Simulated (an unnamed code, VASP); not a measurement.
# TiSi in two plane-wave programs

One calculation is typed for both programs; each brings its own data sets. How far apart do they land? The cell is generated by rule, not measured, and may not be a known phase. The cell is taken from a series of runs on this material, whose earlier steps may have relaxed, scaled, displaced or heated it; both programs get it as it stands.

Program: the unnamed code. Level of theory: plane waves, with VASP 6.6.1 beside it; PBEsol. Results are calculated unless marked as measured.

The structure was built from a prototype and need not be the compound's stable phase.

**1. Starting point**

The structure is orthorhombic, space group Cmmm (No. 65). Conventional cell: a = 5.842 Å, b = 7.213 Å, c = 2.682 Å, α = 90.00°, β = 90.00°, γ = 90.00°. Nearest to Ti lie 8 Si at 2.66 to 2.76 Å and 2 Ti at 2.68 Å. Nearest to Si lie 3 Si at 2.41 to 2.68 Å and 8 Ti at 2.66 to 2.76 Å. Farther neighbours are not listed.

**2. VASP: zone-centre phonons, PBEsol**

Second derivatives magnify differences that forces hide, and they need a tight electronic threshold.

Lines of VASP's logs that name or quote its potential files are left out.

INCAR

```
SYSTEM = TiSi
PREC = Accurate
ENCUT = 500
EDIFF = 1E-08
NELM = 120
ISMEAR = 1
SIGMA = 0.15
LREAL = .FALSE.
ALGO = Normal
GGA = PS
NBANDS = 22
LASPH = .TRUE.
LORBIT = 11
LWAVE = .FALSE.
LCHARG = .FALSE.
ISIF = 2
IBRION = 8
GGA_COMPAT = .FALSE.
KPAR = 2
```

POSCAR

```
TiSi
1.0
   -2.6818980727      0.0000000000      0.0000000000
    0.0000000000     -3.6062574293     -2.9207757397
    0.0000000000     -3.6062951783      2.9208134886
Ti Si
2 2
Direct
    0.0000000000      0.9608080712      0.9608117178
    0.0000000000      0.5391846356      0.5391882822
    0.5000000000      0.0435783240      0.4564180294
    0.5000000000      0.4564143829      0.0435819706
```

KPOINTS

```
Automatic mesh
0
Gamma
12 8 8
0 0 0
```

PAW data sets: Ti_sv and Si (PBE family, release 64).

Command:

```sh
$ mpirun -np 2 vasp_std
```

Numbers of over 12 decimals in the logs are rounded to 6 here.

Output:

```text
[banner, memory and clock lines left out]
running    2 mpi-ranks, on    1 nodes
 distrk:  each k-point on    1 cores,    2 groups
 distr:  one band on    1 cores,    1 groups

 POSCAR found type information on POSCAR TiSi
 POSCAR found :  2 types and       4 ions
|                                                                             |
|               ----> ADVICE to this user running VASP <----                  |
|                                                                             |
|     You enforced a specific xc type in the INCAR file but a different       |
|     [... a line on the potential file left out ...]
|     I HOPE YOU KNOW WHAT YOU ARE DOING!                                     |
|                                                                             |

|                                                                             |
|           W    W    AA    RRRRR   N    N  II  N    N   GGGG   !!!           |
|           W    W   A  A   R    R  NN   N  II  NN   N  G    G  !!!           |
|           W    W  A    A  R    R  N N  N  II  N N  N  G       !!!           |
|           W WW W  AAAAAA  RRRRR   N  N N  II  N  N N  G  GGG   !            |
|           WW  WW  A    A  R   R   N   NN  II  N   NN  G    G                |
|           W    W  A    A  R    R  N    N  II  N    N   GGGG   !!!           |
|                                                                             |
|     Inconsistent Bravais lattice types found for crystalline and            |
|     reciprocal lattice:                                                     |
|                                                                             |
|        Crystalline: simple monoclinic                                       |
|        Reciprocal : base centered orthorhombic                              |
|                    (instead of simple monoclinic)                           |
|                                                                             |
|     In most cases this is due to inaccuracies in the specification of       |
|     the crytalline lattice vectors.                                         |
|                                                                             |
|     Suggested SOLUTIONS:                                                    |
|      ) Refine the lattice parameters of your structure,                     |
|      ) and/or try changing SYMPREC.                                         |
|                                                                             |

 LDA part: xc-table for (Slater+PW92), standard interpolation
|                                                                             |
|           W    W    AA    RRRRR   N    N  II  N    N   GGGG   !!!           |
|           W    W   A  A   R    R  NN   N  II  NN   N  G    G  !!!           |
|           W    W  A    A  R    R  N N  N  II  N N  N  G       !!!           |
|           W WW W  AAAAAA  RRRRR   N  N N  II  N  N N  G  GGG   !            |
|           WW  WW  A    A  R   R   N   NN  II  N   NN  G    G                |
|           W    W  A    A  R    R  N    N  II  N    N   GGGG   !!!           |
|                                                                             |
|     Your reciprocal lattice and k-lattice belong to different lattice       |
|     classes:                                                                |
|                                                                             |
|        The reciprocal lattice is base centered orthorhombic,                |
|        whereas your k-lattice is simple monoclinic.                         |
|                                                                             |
|     Results are often still useful ...                                      |
|                                                                             |

 POSCAR, INCAR and KPOINTS ok, starting setup
 FFT: planning ... GRIDC
 FFT: planning ... GRID_SOFT
 FFT: planning ... GRID
 WAVECAR not read
 entering main loop
       N       E                     dE             d eps       ncg     rms          rms(c)
DAV:   1     0.308442747613E+03    0.30844E+03   -0.14459E+04 10472   0.157E+03
DAV:   2     0.915723120631E+00   -0.30753E+03   -0.29845E+03 10556   0.462E+02
DAV:   3    -0.320905056417E+02   -0.33006E+02   -0.31822E+02 19268   0.124E+02
DAV:   4    -0.338785331162E+02   -0.17880E+01   -0.17655E+01 13640   0.278E+01
DAV:   5    -0.339766741962E+02   -0.98141E-01   -0.98098E-01 16246   0.562E+00    0.171E+01
[...]
RMM:   2    -0.102997543115E-01    0.35408E-03   -0.78373E-04 34526   0.142E-01    0.506E-02
RMM:   3    -0.103932099788E-01   -0.93456E-04   -0.25087E-04 38553   0.667E-02    0.295E-02
RMM:   4    -0.105618101145E-01   -0.16860E-03   -0.10328E-04 37697   0.442E-02    0.501E-03
RMM:   5    -0.105429054813E-01    0.18905E-04   -0.29241E-05 38636   0.195E-02    0.246E-03
RMM:   6    -0.105490356517E-01   -0.61302E-05   -0.78977E-06 39312   0.101E-02    0.209E-03
RMM:   7    -0.105504482289E-01   -0.14126E-05   -0.30690E-06 38186   0.597E-03    0.487E-04
RMM:   8    -0.105487487781E-01    0.16995E-05   -0.18913E-06 41833   0.332E-03    0.187E-04
RMM:   9    -0.105487768018E-01   -0.28024E-07   -0.87223E-07 41627   0.178E-03    0.118E-04
[...]
RMM:   2    -0.248981294751E-01    0.42582E-02   -0.46225E-03 21855   0.373E-01    0.795E-02
RMM:   3    -0.249796149983E-01   -0.81486E-04   -0.13350E-03 22261   0.194E-01    0.412E-02
RMM:   4    -0.251980388422E-01   -0.21842E-03   -0.63941E-04 21575   0.143E-01    0.551E-02
RMM:   5    -0.251943473838E-01    0.36915E-05   -0.19156E-04 21238   0.886E-02    0.107E-02
RMM:   6    -0.252164743758E-01   -0.22127E-04   -0.12654E-04 26511   0.477E-02    0.498E-03
RMM:   7    -0.252327134580E-01   -0.16239E-04   -0.22058E-05 25272   0.226E-02    0.192E-03
RMM:   8    -0.252332656196E-01   -0.55216E-06   -0.95445E-06 26510   0.129E-02    0.708E-04
RMM:   9    -0.252343409189E-01   -0.10753E-05   -0.33430E-06 26286   0.757E-03    0.514E-04
RMM:  10    -0.252335540641E-01    0.78685E-06   -0.20455E-06 26359   0.467E-03    0.168E-04
RMM:  11    -0.252338855749E-01   -0.33151E-06   -0.27284E-06 27017   0.303E-03    0.111E-04
RMM:  12    -0.252337600671E-01    0.12551E-06   -0.13292E-06 27123   0.195E-03    0.277E-05
RMM:  13    -0.252337427229E-01    0.17344E-07   -0.19806E-06 27234   0.132E-03    0.288E-05
RMM:  14    -0.252337080797E-01    0.34643E-07   -0.73480E-07 27535   0.896E-04    0.248E-05
RMM:  15    -0.252337107483E-01   -0.26686E-08   -0.82560E-07 26554   0.641E-04    0.127E-05
RMM:  16    -0.252336812342E-01    0.29514E-07   -0.36365E-07 27097   0.455E-04    0.192E-05
RMM:  17    -0.252337003313E-01   -0.19097E-07   -0.38726E-07 26201   0.342E-04    0.448E-06
RMM:  18    -0.252336983869E-01    0.19445E-08   -0.20426E-07 27321   0.251E-04    0.310E-06
RMM:  19    -0.252336944889E-01    0.38980E-08   -0.20065E-07 27235   0.189E-04    0.715E-06
RMM:  20    -0.252336958368E-01   -0.13479E-08   -0.12850E-07 26588   0.146E-04    0.419E-06
RMM:  21    -0.252336946028E-01    0.12340E-08   -0.11219E-07 27070   0.115E-04    0.281E-06
RMM:  22    -0.252336950242E-01   -0.42146E-09   -0.73884E-08 27262   0.920E-05    0.262E-06
 first order change of Fermi-energy  -0.26715E-04
 force on displaced ion       3 direction 2 :   0.000  -7.751  -0.007
 Linear response progress:
  Degree of freedom:   6/  6
|                                                                             |
|           W    W    AA    RRRRR   N    N  II  N    N   GGGG   !!!           |
|           W    W   A  A   R    R  NN   N  II  NN   N  G    G  !!!           |
|           W    W  A    A  R    R  N N  N  II  N N  N  G       !!!           |
|           W WW W  AAAAAA  RRRRR   N  N N  II  N  N N  G  GGG   !            |
|           WW  WW  A    A  R   R   N   NN  II  N   NN  G    G                |
|           W    W  A    A  R    R  N    N  II  N    N   GGGG   !!!           |
|                                                                             |
|     Your reciprocal lattice and k-lattice belong to different lattice       |
|     classes:                                                                |
|                                                                             |
|        The reciprocal lattice is base centered orthorhombic,                |
|        whereas your k-lattice is simple monoclinic.                         |
|                                                                             |
|     Results are often still useful ...                                      |
|                                                                             |

       N       E                     dE             d eps       ncg     rms          rms(c)
RMM:   1    -0.296809337534E-01   -0.29681E-01    0.34998E-03 20351   0.144E+00
RMM:   2    -0.257438119547E-01    0.39371E-02   -0.48759E-03 22532   0.356E-01    0.106E-01
RMM:   3    -0.257696942756E-01   -0.25882E-04   -0.16832E-03 21130   0.207E-01    0.565E-02
RMM:   4    -0.259745487264E-01   -0.20485E-03   -0.64171E-04 23001   0.124E-01    0.211E-02
RMM:   5    -0.260323393699E-01   -0.57791E-04   -0.19672E-04 25566   0.581E-02    0.114E-02
RMM:   6    -0.260776103689E-01   -0.45271E-04   -0.45180E-05 25190   0.306E-02    0.399E-03
RMM:   7    -0.260715254357E-01    0.60849E-05   -0.16847E-05 24162   0.185E-02    0.236E-03
RMM:   8    -0.260715184795E-01    0.69562E-08   -0.67723E-06 26341   0.102E-02    0.133E-03
RMM:   9    -0.260725398406E-01   -0.10214E-05   -0.22296E-06 25544   0.600E-03    0.735E-04
RMM:  10    -0.260750473929E-01   -0.25076E-05   -0.12424E-06 26456   0.384E-03    0.297E-04
RMM:  11    -0.260746000101E-01    0.44738E-06   -0.38251E-07 25754   0.250E-03    0.871E-05
RMM:  12    -0.260748170361E-01   -0.21703E-06   -0.10092E-06 27069   0.156E-03    0.642E-05
RMM:  13    -0.260747393208E-01    0.77715E-07    0.40962E-08 27688   0.998E-04    0.375E-05
RMM:  14    -0.260747776510E-01   -0.38330E-07   -0.40880E-07 27160   0.670E-04    0.252E-05
RMM:  15    -0.260747165214E-01    0.61130E-07   -0.84062E-09 26336   0.465E-04    0.199E-05
RMM:  16    -0.260747442881E-01   -0.27767E-07   -0.17191E-07 26858   0.333E-04    0.551E-06
RMM:  17    -0.260747276931E-01    0.16595E-07   -0.23464E-08 27549   0.236E-04    0.316E-06
RMM:  18    -0.260747232315E-01    0.44616E-08   -0.83747E-08 27211   0.173E-04    0.786E-06
 first order change of Fermi-energy  -0.23316E+00
 force on displaced ion       3 direction 3 :   0.000   0.006 -10.604
|                                                                             |
|           W    W    AA    RRRRR   N    N  II  N    N   GGGG   !!!           |
|           W    W   A  A   R    R  NN   N  II  NN   N  G    G  !!!           |
|           W    W  A    A  R    R  N N  N  II  N N  N  G       !!!           |
|           W WW W  AAAAAA  RRRRR   N  N N  II  N  N N  G  GGG   !            |
|           WW  WW  A    A  R   R   N   NN  II  N   NN  G    G                |
|           W    W  A    A  R    R  N    N  II  N    N   GGGG   !!!           |
|                                                                             |
|     Your reciprocal lattice and k-lattice belong to different lattice       |
|     classes:                                                                |
|                                                                             |
|        The reciprocal lattice is base centered orthorhombic,                |
|        whereas your k-lattice is simple monoclinic.                         |
|                                                                             |
|     Results are often still useful ...                                      |
|                                                                             |

 Linear response finished
```

(Continued in part 2 of 2.)

[Lines on the potential files, build, host, timing and source positions are cut from VASP's logs without a mark.]

[Logs are printed without paths, hosts, clocks, repeated set-up lines and the standing remarks that a program may print on its own settings, such as how far it seeks lower states.]

[Hosts, paths, dates, database ids (printed as entryN), source tags and the programs' standing remarks are cut or masked in the printed files.]

[VASP runs that did not converge can be left out without a line of their own.]
